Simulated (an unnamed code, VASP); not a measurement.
# Cross-check of TiZn (TiZn in the Bh ordering) between VASP and the unnamed code, part 2 of 2

Wanted: the spread between two codes on one cell, functional and k mesh. The cell is generated by rule, not measured, and may not be a known phase. The cell is taken from a series of runs on this material, whose earlier steps may have relaxed, scaled, displaced or heated it; both programs get it as it stands.

VASP 6.6.1 and the unnamed code.

So far: Set-up; VASP: relaxation of cell and atoms, LDA, pair 1; the unnamed code: relaxation of cell and atoms, LDA, pair 1; Differences; the unnamed code: relaxation of cell and atoms, LDA, pair 2.

## (6) VASP: relaxation of cell and atoms, LDA, pair 2

Level of this step: LDA; plane waves and PAW (Ti_sv, Zn); invented cell (VASP).

The same cell, functional (in two slightly different forms), mesh and smearing now go to VASP, with its own data sets.

INCAR reads:

```
SYSTEM = TiZn
PREC = Accurate
ENCUT = 500
EDIFF = 1E-07
NELM = 120
ISMEAR = 1
SIGMA = 0.2
LREAL = .FALSE.
ALGO = Normal
GGA = CA
NBANDS = 18
LASPH = .TRUE.
LORBIT = 11
LWAVE = .FALSE.
LCHARG = .FALSE.
ISIF = 3
IBRION = 2
NSW = 80
EDIFFG = -0.005
GGA_COMPAT = .FALSE.
NELMIN = 4
```

POSCAR reads:

```
TiZn
1.0
    2.6559170000     -0.0000030000      0.0000000000
   -1.3279560000      2.3000930000      0.0000000000
    0.0000000000      0.0000000000      4.7023290000
Ti Zn
1 1
Direct
    0.3333336038      0.6666669565      0.2499999468
    0.6666666136      0.3333334783      0.7500000532
```

KPOINTS reads:

```
Automatic mesh
0
Gamma
12 12 6
0 0 0
```

The projector-augmented-wave data sets are Ti_sv and Zn (LDA family, release 64).

Run with:

```sh
> mpirun -np 1 vasp_std
```

Numbers of over 12 decimals in the logs are rounded to 6 here.

The log of the run:

```text
[... set-up lines as in an earlier step ...]
 entering main loop
       N       E                     dE             d eps       ncg     rms          rms(c)
DAV:   1     0.172958181519E+03    0.17296E+03   -0.12531E+04  2744   0.188E+03
DAV:   2     0.424648362389E+01   -0.16871E+03   -0.16580E+03  2778   0.383E+02
DAV:   3    -0.109775881331E+02   -0.15224E+02   -0.14946E+02  4676   0.103E+02
DAV:   4    -0.114765585978E+02   -0.49897E+00   -0.49607E+00  3094   0.154E+01
[...]
DAV:  12    -0.105492258638E+02   -0.36331E-05   -0.40596E-05  3210   0.600E-02    0.797E-03
DAV:  13    -0.105492251196E+02    0.74423E-06   -0.21814E-06  3126   0.180E-02    0.166E-03
DAV:  14    -0.105492250291E+02    0.90472E-07   -0.10969E-07  2164   0.313E-03
   1 F= -.10549225E+02 E0= -.10550092E+02  d E =-.105492E+02
[... from here on, the cycles between the ionic steps are left out ...]
   2 F= -.10549296E+02 E0= -.10550161E+02  d E =-.712744E-04
   3 F= -.10549311E+02 E0= -.10550176E+02  d E =-.854948E-04
   4 F= -.10549310E+02 E0= -.10550176E+02  d E =-.854423E-04
   5 F= -.10549288E+02 E0= -.10550154E+02  d E =-.633424E-04
   6 F= -.10549310E+02 E0= -.10550176E+02  d E =-.853049E-04
   7 F= -.10549315E+02 E0= -.10550182E+02  d E =-.500010E-05
   8 F= -.10549311E+02 E0= -.10550183E+02  d E =-.171821E-06
   9 F= -.10549317E+02 E0= -.10550185E+02  d E =-.633406E-05
[...]
reached required accuracy - stopping structural energy minimisation
```

Parts of OUTCAR (step 6):

```text
  Total        0.0064261      0.0064261      0.0009376     -0.0000000      0.0000000      0.0000000
  in kB        0.3576739      0.3576739      0.0521836     -0.0000000      0.0000000      0.0000000
  external PRESSURE =       0.2558438 kB  Pullay stress =       0.0000000 kB

 POSITION                                       TOTAL-FORCE (eV/Angst)
 -----------------------------------------------------------------------------------
      0.00000      1.53345      1.17794         0.000000     -0.000000      0.000000
      1.32800      0.76672      3.53384        -0.000000      0.000000      0.000000
 -----------------------------------------------------------------------------------
    total drift:                               -0.000483     -0.001089     -0.000045

  FREE ENERGIE OF THE ION-ELECTRON SYSTEM (eV)
  ---------------------------------------------------
  free  energy   TOTEN  =       -10.5493166681 eV

  energy  without entropy=      -10.5519228984  energy(sigma->0) =      -10.55018541

[... 2 parts as in an earlier step ...]

[... 2 further parts left out ...]
[key lines of the parts left out:]
E-fermi :   6.4703
```

## (7) Comparison

The two programs side by side:

```
                                         quantity  unnamed  VASP  difference
                                      volume (Å³)   28.71  28.79     -0.25 %
edge a after relaxation, in the typed setting (Å)   2.655  2.656     -0.05 %
edge c after relaxation, in the typed setting (Å)   4.704  4.712     -0.16 %
```

## (8) VASP: zone-centre phonons, LDA

Second derivatives magnify differences that forces hide, and they need a tight electronic threshold.

INCAR reads:

```
SYSTEM = TiZn
PREC = Accurate
ENCUT = 500
EDIFF = 1E-08
NELM = 120
ISMEAR = 1
SIGMA = 0.2
LREAL = .FALSE.
ALGO = Normal
GGA = CA
NBANDS = 18
LASPH = .TRUE.
LORBIT = 11
LWAVE = .FALSE.
LCHARG = .FALSE.
ISIF = 2
IBRION = 8
GGA_COMPAT = .FALSE.
```

POSCAR reads:

```
TiZn
1.0
    2.6547956240     -0.0000026879      0.0000000000
   -1.3273954842      2.2991217962      0.0000000000
    0.0000000000      0.0000000000      4.7044286123
Ti Zn
1 1
Direct
    0.3333333333      0.6666666667      0.2500000000
    0.6666666667      0.3333333333      0.7500000000
```

KPOINTS reads:

```
Automatic mesh
0
Gamma
8 8 3
0 0 0
```

Run with:

```sh
> mpirun -np 1 vasp_std
```

The log of the run:

```text
[... set-up lines as in an earlier step ...]
 entering main loop
       N       E                     dE             d eps       ncg     rms          rms(c)
DAV:   1     0.171221417970E+03    0.17122E+03   -0.12598E+04   728   0.188E+03
DAV:   2     0.423246214308E+01   -0.16699E+03   -0.16377E+03   724   0.380E+02
DAV:   3    -0.110667162250E+02   -0.15299E+02   -0.15084E+02  1286   0.103E+02
DAV:   4    -0.115018494051E+02   -0.43513E+00   -0.43264E+00   832   0.143E+01
[...]
DAV:  14    -0.105743738950E+02   -0.53788E-07   -0.14570E-07   854   0.326E-03    0.418E-04
DAV:  15    -0.105743738287E+02    0.66262E-07   -0.16808E-08   534   0.110E-03    0.148E-04
DAV:  16    -0.105743738358E+02   -0.70449E-08   -0.11957E-09   402   0.431E-04
   1 F= -.10574374E+02 E0= -.10576340E+02  d E =0.589736E-02
 Linear response reoptimize wavefunctions to high precision
DAV:   1    -0.105743738344E+02    0.13815E-08   -0.32021E-10   402   0.248E-04
DAV:   2    -0.105743738344E+02    0.41382E-10   -0.66708E-11   396   0.667E-05
 Linear response DOF=           4
 Linear response progress:
[...]
RMM:  14    -0.200720156824E+00   -0.24861E-07    0.18540E-07  5824   0.240E-04    0.272E-06
RMM:  15    -0.200720155432E+00    0.13914E-08    0.13063E-07  5909   0.176E-04    0.352E-06
RMM:  16    -0.200720158003E+00   -0.25707E-08    0.99870E-08  5212   0.134E-04    0.658E-06
 first order change of Fermi-energy   0.14346E-03
 force on displaced ion       2 direction 1 :  -1.788  -0.000   0.000
 Linear response progress:
  Degree of freedom:   4/  4
       N       E                     dE             d eps       ncg     rms          rms(c)
RMM:   1    -0.222332876334E+00   -0.22233E+00    0.21717E-02  1483   0.277E+00
RMM:   2    -0.221972168173E+00    0.36071E-03   -0.38637E-03  1714   0.413E-01    0.656E-02
RMM:   3    -0.221935296419E+00    0.36872E-04   -0.70006E-04  1895   0.139E-01    0.348E-02
RMM:   4    -0.221924456438E+00    0.10840E-04   -0.15650E-04  1856   0.677E-02    0.121E-02
[...]
RMM:  18    -0.221921648843E+00    0.43185E-07   -0.63653E-08  1952   0.155E-04    0.184E-06
RMM:  19    -0.221921659474E+00   -0.10630E-07   -0.20735E-08  2039   0.127E-04    0.114E-06
RMM:  20    -0.221921666996E+00   -0.75224E-08    0.56418E-09  1892   0.109E-04    0.118E-06
 first order change of Fermi-energy   0.98567E-04
 force on displaced ion       2 direction 3 :  -0.000   0.000  -6.779
 Linear response finished
```

OUTCAR, selected parts (step 8):

```text
  Total        0.0474510      0.0474510      0.0103516      0.0000000      0.0000000      0.0000000
  in kB        2.6476251      2.6476251      0.5775896      0.0000000      0.0000000      0.0000000
  external PRESSURE =       1.9576132 kB  Pullay stress =       0.0000000 kB

 POSITION                                       TOTAL-FORCE (eV/Angst)
 -----------------------------------------------------------------------------------
      0.00000      1.53275      1.17611         0.000000      0.000000     -0.000000
      1.32740      0.76637      3.52832        -0.000000     -0.000000      0.000000
 -----------------------------------------------------------------------------------
    total drift:                                0.000001     -0.000000      0.000000

[... 2 further parts left out ...]
```

## (9) the unnamed code: zone-centre phonons, LDA

The same cell, functional (in two slightly different forms), mesh and smearing now go to the unnamed code, which takes its cutoff from its data sets.

The cell is taken from a series of runs on this material, whose earlier steps may have relaxed, scaled, displaced or heated it; both programs get it as it stands.

input.yaml reads:

```yaml
crystal:
  lattice:
    - [2.654795624, -2.6879e-06, 0.0]
    - [-1.3273954842, 2.2991217962, 0.0]
    - [0.0, 0.0, 4.7044286123]
  atoms:
    - { symbol: Ti, position: [0.3333333333, 0.6666666667, 0.25] }
    - { symbol: Zn, position: [0.6666666667, 0.3333333333, 0.75] }
kpoints:
  mp_grid: { grid: [8, 8, 3] }
hamiltonian:
  xc: lda
scf:
  occupations: { method: methfessel_paxton, width: 0.2 }
output:
  eigenvalues: true
phonons:
  method: dfpt
  qmesh: [2, 2, 1]
  temperatures: { t_max: 1000, t_step: 50 }
  qpath:
    path:
      - [[0.0, 0.0, 0.0], [0.5, 0.0, 0.0], [0.33333333, 0.33333333, 0.0], [0.0, 0.0, 0.0], [0.0, 0.0, 0.5], [0.5, 0.0, 0.5], [0.33333333, 0.33333333, 0.5], [0.0, 0.0, 0.5]]
      - [[0.5, 0.0, 0.5], [0.5, 0.0, 0.0]]
      - [[0.33333333, 0.33333333, 0.5], [0.33333333, 0.33333333, 0.0]]
    npoints: 10
```

Run with:

```sh
> dft run input.yaml --threads 4 --pin off --max-ram 8192MiB --backend cpu --events-out ev --progress --plain --runs-dir out
```

The log of the run:

```text
[...]
Crystal: 2 atoms, lattice volume = 28.714 Å³
Basis set: ecut = 420 eV, 561 PW (Γ), exchange–correlation on 36×36×64 points (8 copies of the dense FFT grid, shifted against one another)
Bands: 16, of which v1, the nominal top of the filled ones, is band 12 counted from 1 (11 counted from 0)
Symmetry: 12 space group operations
k-points: 20 of 192 (time reversal used)
[...]
largest difference from the sums on the solved wave vectors: F 1.33e-1 eV, S 1.97e-4 and C_V 6.46e-5 eV/K
  zero-point energy: 0.059674 eV/cell   skipped modes (ω ≤ 0): 3   left out of the sums: 4.91e-5 of the cell's modes: C_V's classical limit lies that fraction below 3 k_B per atom; for a crystal, a wire or a layer, F and S can be off by more, and a phonons.interpolated_qmesh denser along its periods is the remedy for the sampling
[key lines of the parts left out:]
SCF converged after 9 iterations
Free energy (F): -5696.709381 eV
Fermi energy:    13.508481 eV
```

Wall time 7.4 s (4 threads of Arm Neoverse V2, shared host); peak memory 0.45 GiB.

## (10) Side by side

What differs besides the data sets and the points named for the pairs above, as far as they apply: VASP's run holds the zone centre alone. Total energies have different zeros and are not compared.

Compared:

```
                  quantity  unnamed  VASP  difference
optical mode 1 to 2 (cm⁻¹)   132.6  132.5     +0.09 %
     optical mode 3 (cm⁻¹)   256.9  258.2     -0.52 %
```

Modes are paired by rising frequency, not by their patterns, so a pair may set unlike modes beside each other; they are those without the splitting of longitudinal modes.

## (11) Summary of results

- difference in volume (relaxation of cell and atoms, LDA, pair 1): -0.28 %
- difference in volume (relaxation of cell and atoms, LDA, pair 2): -0.25 %
- r.m.s. difference of the optical zone-centre modes, each program's sorted by frequency (zone-centre phonons, LDA): 0.78 cm⁻¹
- difference in optical mode 3 (zone-centre phonons, LDA): -0.5 %

The difference in volume is -0.28 % (relaxation of cell and atoms, LDA, pair 1), within the 1.2 % picked in this series as the mark of a large difference, as far as the stopping tolerances let one tell. Among the rows given in per cent, the largest difference of the zone-centre phonons, LDA pair is in optical mode 3, -0.5 %. 1 further pair of this series is not shown here. Such differences can come from data sets, numerical settings and the points named under the comparisons, not from the functional's error against experiment.

[Lines on the potential files, build, host, timing and source positions are cut from VASP's logs without a mark.]

[Logs are printed without paths, hosts, clocks, repeated set-up lines and the standing remarks that a program may print on its own settings, such as how far it seeks lower states.]

[Hosts, paths, dates, database ids (printed as entryN), source tags and the programs' standing remarks are cut or masked in the printed files.]

[VASP runs that did not converge can be left out without a line of their own.]
